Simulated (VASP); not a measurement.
These are PBE GGA, VASP's PBE PAW potentials (set 64) (plane waves; VASP 6.6.1) values and carry that method's errors.

VASP ran on this input.

KPOINTS:
```
kpoints
0
Gamma
  5 5 1
```

### INCAR
```
! general
SYSTEM=KCl(100) slab
PREC  =Normal
ENCUT =400
LREAL =F
LASPH =T

! electronic loop
EDIFF =1E-6
NELM  =100
NELMIN=4
ALGO  =Normal

! smearing
ISMEAR=0
SIGMA =0.05

! functional
GGA   =PE

! output
LWAVE =F
LCHARG=F
LORBIT=11
LVHAR =T

! other
LDIPOL=T
IDIPOL=3
DIPOL =0.5 0.5 0.5
```

File POSCAR:
```
KCl(100) slab
1
    4.5122265310     0.0000000000     0.0000000000
    0.0000000000     4.5122265310     0.0000000000
    0.0000000000     0.0000000000    34.3613651738
Cl K
6 6
Direct
  0.0000000000   0.5000000000   0.2673827223
  0.0000000000   0.5000000000   0.4535900377
  0.5000000000   0.0000000000   0.3604669945
  0.0000000000   0.5000000000   0.6395330055
  0.5000000000   0.0000000000   0.5464099623
  0.5000000000   0.0000000000   0.7326172777
  0.5000000000   0.0000000000   0.2686166122
  0.0000000000   0.5000000000   0.3605808742
  0.5000000000   0.0000000000   0.4535863621
  0.0000000000   0.5000000000   0.5464136379
  0.5000000000   0.0000000000   0.6394191258
  0.0000000000   0.5000000000   0.7313833878
```

POTCAR, in this order: Cl K_sv (PBE.64 set). Program: vasp_std. Read from the step before: WAVECAR.

The resulting files:

**OUTCAR**
```
 ion  position               nearest neighbor table
   1  0.000  0.500  0.267-   7 3.19   7 3.19   7 3.19   7 3.19   8 3.20
   2  0.000  0.500  0.454-  10 3.19   9 3.19   9 3.19   9 3.19   9 3.19   8 3.20
   3  0.500  0.000  0.360-   7 3.16   8 3.19   8 3.19   8 3.19   8 3.19   9 3.20
   4  0.000  0.500  0.640-  12 3.16  11 3.19  11 3.19  11 3.19  11 3.19  10 3.20
   5  0.500  0.000  0.546-   9 3.19  10 3.19  10 3.19  10 3.19  10 3.19  11 3.20
   6  0.500  0.000  0.733-  12 3.19  12 3.19  12 3.19  12 3.19  11 3.20
   7  0.500  0.000  0.269-   3 3.16   1 3.19   1 3.19   1 3.19   1 3.19
   8  0.000  0.500  0.361-   3 3.19   3 3.19   3 3.19   3 3.19   2 3.20   1 3.20
   9  0.500  0.000  0.454-   5 3.19   2 3.19   2 3.19   2 3.19   2 3.19   3 3.20
  10  0.000  0.500  0.546-   2 3.19   5 3.19   5 3.19   5 3.19   5 3.19   4 3.20
  11  0.500  0.000  0.639-   4 3.19   4 3.19   4 3.19   4 3.19   5 3.20   6 3.20
  12  0.000  0.500  0.731-   4 3.16   6 3.19   6 3.19   6 3.19   6 3.19
  LATTYP: Found a simple tetragonal cell.
 ALAT       =     4.5122265310
 C/A-ratio  =     7.6151684623
 Subroutine PRICEL returns:
 Original cell was already a primitive cell.
 Subroutine GETGRP returns: Found 16 space group operations
The static configuration has the point symmetry D_2d.
 The point group associated with its full space group is D_4h.
The dynamic configuration has the point symmetry D_2d.
 Subroutine INISYM returns: Found 16 space group operations
 Subroutine IBZKPT returns following result:
 Found      6 irreducible k-points:

 Following reciprocal coordinates:
            Coordinates               Weight
  0.000000  0.000000  0.000000      1.000000
  0.200000  0.000000  0.000000      4.000000
  0.400000  0.000000  0.000000      4.000000
  0.200000  0.200000  0.000000      4.000000
  0.400000  0.200000  0.000000      8.000000
  0.400000  0.400000  0.000000      4.000000
   k-points           NKPTS =      6   k-points in BZ     NKDIM =      6   number of bands    NBANDS=     57
   number of dos      NEDOS =    301   number of ions     NIONS =     12
   total plane-waves  NPLWV =  96768
   dimension x,y,z NGX =    24 NGY =   24 NGZ =  168
   dimension x,y,z NGXF=    48 NGYF=   48 NGZF=  336
   ions per type =               6   6
...
```

### OSZICAR
```
       N       E                     dE             d eps       ncg     rms          rms(c)
DAV:   1    -0.405607659117E+02   -0.40561E+02   -0.82228E-05   872   0.859E-02    0.983E-03
DAV:   2    -0.405607658747E+02    0.36936E-07   -0.44320E-05   760   0.261E-02    0.811E-03
DAV:   3    -0.405607639001E+02    0.19746E-05   -0.35858E-06   712   0.846E-03    0.520E-03
DAV:   4    -0.405607610338E+02    0.28663E-05   -0.26651E-06   575   0.126E-02    0.258E-03
DAV:   5    -0.405607604433E+02    0.59055E-06   -0.25778E-06   559   0.704E-03
   1 F= -.40560760E+02 E0= -.40560760E+02  d E =-.464630E-15
```

### OUTCAR
```
------------------------ aborting loop because EDIFF is reached ----------------------------------------
  FORCE on cell =-STRESS in cart. coord.  units (eV):
  Direction    XX          YY          ZZ          XY          YZ          ZX
  --------------------------------------------------------------------------------------
  Total       -0.7450605     -0.7450605     -0.1284378      0.0000000     -0.0000000      0.0000000
  in kB       -1.7062785     -1.7062785     -0.2941380      0.0000000     -0.0000000      0.0000000
  external PRESSURE =      -1.2355650 kB  Pullay stress =       0.0000000 kB
  volume of cell :      699.60
      direct lattice vectors                 reciprocal lattice vectors
     4.512226531  0.000000000  0.000000000     0.221620079  0.000000000  0.000000000
     0.000000000  4.512226531  0.000000000     0.000000000  0.221620079  0.000000000
     0.000000000  0.000000000 34.361365174     0.000000000  0.000000000  0.029102453
 POSITION                                       TOTAL-FORCE (eV/Angst)
 -----------------------------------------------------------------------------------
      0.00000      2.25611      9.18764        -0.000000      0.000000      0.004971
      0.00000      2.25611     15.58597        -0.000000      0.000000     -0.002126
      2.25611      0.00000     12.38614        -0.000000      0.000000      0.017258
      0.00000      2.25611     21.97523        -0.000000     -0.000000     -0.017258
      2.25611      0.00000     18.77539         0.000000     -0.000000      0.002126
      2.25611      0.00000     25.17373        -0.000000      0.000000     -0.004971
      2.25611      0.00000      9.23003        -0.000000     -0.000000      0.004662
      0.00000      2.25611     12.39005        -0.000000     -0.000000     -0.026145
      2.25611      0.00000     15.58585         0.000000     -0.000000     -0.005110
      0.00000      2.25611     18.77552        -0.000000      0.000000      0.005110
      2.25611      0.00000     21.97131        -0.000000     -0.000000      0.026145
      0.00000      2.25611     25.13133         0.000000     -0.000000     -0.004662
 -----------------------------------------------------------------------------------
    total drift:                                0.000000      0.000000      0.000000
  FREE ENERGIE OF THE ION-ELECTRON SYSTEM (eV)
  ---------------------------------------------------
  free  energy   TOTEN  =       -40.5607604433 eV

  energy  without entropy=      -40.5607604433  energy(sigma->0) =      -40.56076044

 total charge

# of ion       s       p       d       tot
------------------------------------------
    1        1.588   3.553   0.000   5.141
    2        1.588   3.562   0.000   5.150
    3        1.588   3.563   0.000   5.151
    4        1.588   3.563   0.000   5.151
    5        1.588   3.562   0.000   5.150
    6        1.588   3.553   0.000   5.141
    7        1.955   5.576   0.021   7.551
    8        1.956   5.579   0.022   7.557
    9        1.956   5.579   0.022   7.557
   10        1.956   5.579   0.022   7.557
   11        1.956   5.579   0.022   7.557
   12        1.955   5.576   0.021   7.551
--------------------------------------------------
tot         21.260  54.823   0.131  76.213
```
(Selected blocks of OUTCAR.)

**OUTCAR**
```
 val. band max:       -3.8133676366   @ k =   0.0000   0.0000   0.0000

 cond. band min:       1.1011335637   @ k =   0.0000   0.0000   0.0000


 Fermi energy:        -3.5404454942

 k-point     1 :       0.0000    0.0000    0.0000
  band No.  band energies     occupation
      1     -31.4086      2.00000
      2     -31.4086      2.00000
      3     -31.2245      2.00000
      4     -31.2190      2.00000
      5     -31.1871      2.00000
      6     -31.1870      2.00000
      7     -16.0338      2.00000
      8     -16.0173      2.00000
      9     -16.0076      2.00000
     10     -15.9478      2.00000
     11     -15.7294      2.00000
     12     -15.7273      2.00000
     13     -14.9306      2.00000
     14     -14.9251      2.00000
     15     -14.8648      2.00000
     16     -14.8648      2.00000
     17     -14.8648      2.00000
     18     -14.8648      2.00000
     19     -14.7319      2.00000
     20     -14.7242      2.00000
     21     -14.7242      2.00000
     22     -14.7029      2.00000
     23     -14.7029      2.00000
     24     -14.6742      2.00000
     25     -14.6742      2.00000
     26     -14.6719      2.00000
     27     -14.6719      2.00000
     28     -14.6505      2.00000
     29     -14.6308      2.00000
     30     -14.6039      2.00000
     31      -4.5635      2.00000
     32      -4.5448      2.00000
     33      -4.4171      2.00000
     34      -4.1968      2.00000
     35      -4.1191      2.00000
     36      -4.1191      2.00000
     37      -4.0774      2.00000
     38      -4.0774      2.00000
     39      -4.0170      2.00000
     40      -4.0170      2.00000
     41      -3.9829      2.00000
     42      -3.9523      2.00000
     43      -3.9523      2.00000
     44      -3.9075      2.00000
     45      -3.8144      2.00000
     46      -3.8144      2.00000
     47      -3.8134      2.00000
     48      -3.8134      2.00000
     49       1.1011      0.00000
     50       1.2280      0.00000
     51       1.6102      0.00000
...
```

The cell is a thin slab with vacuum, built from KCl (rock salt): (100) face.
